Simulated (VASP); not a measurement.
# MgS (MgS (F-43m)) (F-43m) in VASP: vibrations by perturbation theory with PBEsol

Aim: the vibrations by perturbation theory of MgS (MgS (F-43m)) with PBEsol.

All numbers are computed with VASP 6.6.1; they aren't measurements. Logs are shortened: lines on timing, memory, paths and dates and some standing lists are left out, and cuts for length are marked.

### Step 1. The cell of the first run

It takes space group F-43m (No. 216, cubic). The conventional cell has a = 5.663 Å, b = 5.663 Å, c = 5.663 Å, α = 90.00°, β = 90.00°, γ = 90.00°. Within 3.2 Å of Mg (site symmetry -43m) lie 4 S at 2.45 Å. Within 3.2 Å of S (site symmetry -43m) lie 4 Mg at 2.45 Å.

### Step 2. Vibrations by perturbation theory, PBEsol

The input, INCAR:

```
PREC = Accurate
ENCUT = 520
EDIFF = 1E-8
ISMEAR = 0
SIGMA = 0.01
LREAL = F
LASPH = T
NELM = 60
ALGO = Normal
ISIF = 2
LWAVE = F
LCHARG = T
GGA = PS
IBRION = 8
NSW = 1
LEPSILON = T
```

The input, KPOINTS:

```
regular mesh
0
Gamma
  7 7 7
```

The input, POSCAR:

```
MgS
1.0
    0.0000000000      2.8317202094      2.8317202094
    2.8317202094      0.0000000000      2.8317202094
    2.8317202094      2.8317202094      0.0000000000
Mg S
1 1
Direct
    0.0000000000      0.0000000000      0.0000000000
    0.2500000000      0.2500000000      0.2500000000
```

Potentials or basis: VASP PAW PBE potentials, release 64 (Mg, S).

Launch:

```bash
> cat potpaw_PBE.64/Mg/POTCAR potpaw_PBE.64/S/POTCAR > POTCAR
> mpirun -np 1 vasp_std > vasp.out
```

OUTCAR:

```text
PREC = Accurate
   ENCUT = 520
   EDIFF = 1E-8
   ISMEAR = 0
   LREAL = F
   LASPH = T
   NELM = 60
   ISIF = 2
   GGA = PS
   IBRION = 8
   NSW = 1
   LEPSILON = T

 ion  position               nearest neighbor table
   1  0.000  0.000  0.000-   2 2.45   2 2.45   2 2.45   2 2.45
   2  0.250  0.250  0.250-   1 2.45   1 2.45   1 2.45   1 2.45

  LATTYP: Found a face centered cubic cell.
 ALAT       =     5.6634404188

  Lattice vectors:

 A1 = (   0.0000000000,   2.8317202094,   2.8317202094)
 A2 = (   2.8317202094,   0.0000000000,   2.8317202094)
 A3 = (   2.8317202094,   2.8317202094,   0.0000000000)

Analysis of symmetry for initial positions (statically):
=====================================================================
 Subroutine PRICEL returns:
 Original cell was already a primitive cell.

 Routine SETGRP: Setting up the symmetry group for a
 face centered cubic supercell.

 Subroutine GETGRP returns: Found 24 space group operations
 (whereof 24 operations were pure point group operations)
 out of a pool of 48 trial point group operations.

The static configuration has the point symmetry T_d .

Analysis of symmetry for dynamics (positions and initial velocities):
=====================================================================
 Subroutine PRICEL returns:
 Original cell was already a primitive cell.

 Routine SETGRP: Setting up the symmetry group for a
 face centered cubic supercell.

 Subroutine GETGRP returns: Found 24 space group operations
 (whereof 24 operations were pure point group operations)
 out of a pool of 48 trial point group operations.

The dynamic configuration has the point symmetry T_d .

 Subroutine INISYM returns: Found 24 space group operations
 (whereof 24 operations are pure point group operations),
 and found     1 'primitive' translations

----------------------------------------------------------------------------------------
[... 444 lines left out ...]
     0.00000  0.00179 -5.99420
     0.00000 -5.99420  0.00179

 MACROSCOPIC STATIC DIELECTRIC TENSOR (including local field effects in DFT)
 ------------------------------------------------------
           4.135158    -0.000000     0.000000
           0.000000     4.135158     0.000000
          -0.000000    -0.000000     4.135158
 ------------------------------------------------------

 PIEZOELECTRIC TENSOR (including local field effects)  for field in x, y, z        (e  Angst)
          XX          YY          ZZ          XY          YZ          ZX
  --------------------------------------------------------------------------------
  x     0.00000    -0.00000    -0.00000     0.00000    -1.13715     0.00000
  y     0.00000     0.00000    -0.00000     0.00000     0.00000    -1.13715
  z    -0.00000    -0.00000     0.00000    -1.13715     0.00000     0.00000

 PIEZOELECTRIC TENSOR (including local field effects)  for field in x, y, z        (C/m^2)
          XX          YY          ZZ          XY          YZ          ZX
  --------------------------------------------------------------------------------
  x     0.00000    -0.00000    -0.00000     0.00000    -0.40119     0.00000
  y     0.00000     0.00000    -0.00000     0.00000     0.00000    -0.40119
  z    -0.00000    -0.00000     0.00000    -0.40119     0.00000     0.00000

 BORN EFFECTIVE CHARGES (including local field effects) (in |e|, cummulative output)
 ---------------------------------------------------------------------------------
 ion    1
    1     1.89604    -0.00000    -0.00000
    2     0.00000     1.89604    -0.00000
    3     0.00000     0.00000     1.89604
 ion    2
    1    -1.89604     0.00000     0.00000
    2    -0.00000    -1.89604     0.00000
    3     0.00000     0.00000    -1.89604

 INTERNAL STRAIN TENSOR FOR ION    2 for displacements in x,y,z  (eV/Angst):
          X           Y           Z          XY          YZ          ZX
  --------------------------------------------------------------------------------
  x     0.00000     0.00000     0.00000     0.00000    -5.99420     0.00000
  y     0.00000     0.00000     0.00000     0.00000     0.00000    -5.99420
  z     0.00000     0.00000     0.00000    -5.99420     0.00000     0.00000

 SECOND DERIVATIVES (NOT SYMMETRIZED)
 ------------------------------------
               1X          1Y          1Z          2X          2Y          2Z
  1X    -5.520520    0.000000    0.000000    5.520520    0.000000    0.000000
  1Y     0.000000   -5.520520    0.000000    0.000000    5.520520    0.000000
  1Z     0.000000    0.000000   -5.520520    0.000000    0.000000    5.520520
  2X     5.526329    0.000000    0.000000   -5.526329    0.000000    0.000000
  2Y     0.000000    5.526329    0.000000    0.000000   -5.526329    0.000000
  2Z     0.000000    0.000000    5.526329    0.000000    0.000000   -5.526329

 Eigenvectors and eigenvalues of the dynamical matrix
 ----------------------------------------------------

   1 f  =    9.880909 THz    62.083581 2PiTHz  329.591639 cm-1    40.864137 meV
             X         Y         Z           dx          dy          dz
      0.000000  0.000000  0.000000     0.754043    0.000000    0.000000
      1.415860  1.415860  1.415860    -0.656825    0.000000    0.000000
[... 21 lines left out ...]
   6 f/i=    0.002574 THz     0.016170 2PiTHz    0.085845 cm-1     0.010643 meV
             X         Y         Z           dx          dy          dz
      0.000000  0.000000  0.000000    -0.525702   -0.387441    0.070329
      1.415860  1.415860  1.415860    -0.603512   -0.444787    0.080738

--------------------------------------------------------------------------------------------------------

 MACROSCOPIC STATIC DIELECTRIC TENSOR IONIC CONTRIBUTION
 ------------------------------------------------------
           2.593420    -0.000000    -0.000000
          -0.000000     2.593420    -0.000000
          -0.000000    -0.000000     2.593420
 ------------------------------------------------------

 ELASTIC MODULI CONTR FROM IONIC RELAXATION (kBar)
 Direction    XX          YY          ZZ          XY          YZ          ZX
 --------------------------------------------------------------------------------
 XX          -0.0000     -0.0000     -0.0000      0.0000      0.0000      0.0000
 YY          -0.0000     -0.0000     -0.0000      0.0000      0.0000      0.0000
 ZZ          -0.0000     -0.0000     -0.0000      0.0000      0.0000      0.0000
 XY           0.0000      0.0000      0.0000   -226.9209      0.0000     -0.0000
 YZ           0.0000      0.0000      0.0000      0.0000   -226.9209      0.0000
 ZX           0.0000      0.0000      0.0000     -0.0000      0.0000   -226.9209
 --------------------------------------------------------------------------------

 PIEZOELECTRIC TENSOR IONIC CONTR  for field in x, y, z        (C/m^2)
          XX          YY          ZZ          XY          YZ          ZX
  --------------------------------------------------------------------------------
  x    -0.00000    -0.00000    -0.00000    -0.00000     0.72185    -0.00000
  y    -0.00000    -0.00000    -0.00000     0.00000    -0.00000     0.72185
  z    -0.00000    -0.00000    -0.00000     0.72185    -0.00000    -0.00000
```

OSZICAR:

```text
N       E                     dE             d eps       ncg     rms          rms(c)
DAV:   1     0.253242968533E+02    0.25324E+02   -0.35327E+03   328   0.795E+02
DAV:   2    -0.793948103868E+01   -0.33264E+02   -0.31890E+02   416   0.107E+02
DAV:   3    -0.939370137648E+01   -0.14542E+01   -0.14542E+01   384   0.305E+01
DAV:   4    -0.940129931280E+01   -0.75979E-02   -0.75979E-02   536   0.259E+00
[... 153 lines left out ...]
RMM:   9    -0.109204811847E+00    0.14140E-05   -0.11379E-08  1788   0.336E-04    0.279E-05
RMM:  10    -0.109204910011E+00   -0.98164E-07   -0.49357E-08  1901   0.622E-05    0.366E-05
RMM:  11    -0.109205010339E+00   -0.10033E-06   -0.82279E-08  1884   0.154E-05    0.693E-06
RMM:  12    -0.109205059586E+00   -0.49247E-07    0.13067E-07  1854   0.849E-06    0.683E-07
RMM:  13    -0.109205055978E+00    0.36087E-08    0.72220E-08  1571   0.223E-06    0.460E-07
 Linear response finished
```

stdout:

```text
POSCAR found type information on POSCAR MgS
 POSCAR found :  2 types and       2 ions
 scaLAPACK will be used
 -----------------------------------------------------------------------------
|                                                                             |
|                                                                             |
[... 39 lines left out ...]
 first order change of Fermi-energy   0.13463E-02
 force on displaced ion       1 direction 1 :  -5.521   0.000   0.000
 Born effective charge ion    1 direction 1 :   1.893   0.000   0.000
 Linear response progress:
 first order change of Fermi-energy  -0.99398E-03
 force on displaced ion       2 direction 1 :  -5.526  -0.000  -0.000
 Born effective charge ion    2 direction 1 :  -1.899   0.000   0.000
 Born effective charges drift removed
 Linear response finished
```

Wall time 2.3 min (1 thread of AMD EPYC 9R45 (Zen 5), shared host); peak memory 0.2 GiB.

What came out:

| Property | Result |
| --- | --- |
| Electronic dielectric tensor (diagonal) | 4.14 |
| Born charges (mean of the diagonal) | Mg +1.90; S -1.90 e |
| Highest phonon frequency at Γ, LO-TO splitting left out | 330 cm⁻¹ |

Phonon frequencies in cm⁻¹ (negative: imaginary):
```
              q point        frequencies
(0.000, 0.000, 0.000)  0 0 0 330 330 330
```

Electronic dielectric tensor:
```
4.14 0.00 0.00
0.00 4.14 0.00
0.00 0.00 4.14
```

Born effective charge tensors (e):
atom 1, Mg
```
1.90 0.00 0.00
0.00 1.90 0.00
0.00 0.00 1.90
```
atom 2, S
```
-1.90  0.00  0.00
 0.00 -1.90  0.00
 0.00  0.00 -1.90
```
